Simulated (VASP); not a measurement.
Here is the system:

```
SnS
1.0
   11.39202     0.00000     0.00000
    0.00000     3.95686     0.00000
    0.00000     0.00000     4.53281
Sn S
4 4
Direct
  0.62163   0.25000   0.36954
  0.37837   0.75000   0.63046
  0.87837   0.75000   0.86954
  0.12163   0.25000   0.13046
  0.34750   0.25000   0.01060
  0.65250   0.75000   0.98940
  0.15250   0.75000   0.51060
  0.84750   0.25000   0.48940
```

These are PBE GGA, VASP's PBE PAW potentials (set 64) (plane waves; VASP 6.6.1) values and carry that method's errors. Settings: 300 eV cut-off, 2×4×3 Γ-centred mesh, Gaussian smearing of 0.010 eV, potentials Sn_d S.

At this cut-off the stress carries a Pulay error, which pulls relaxed volumes low.

Task: Give the stress tensor in GPa (positive for a compressed cell).

Result: 
```
1.09  0.00  0.00
0.00  1.15  0.00
0.00  0.00  0.21
```
The pressure is its mean diagonal, 0.82 GPa.

The structure comes from a computed database's SnS entry; how it stands against other phases isn't given here. The cell was not relaxed at this level. The k-mesh is coarse (spacing up to 0.46 per Å, 2π included), so the numbers may not be converged in it.
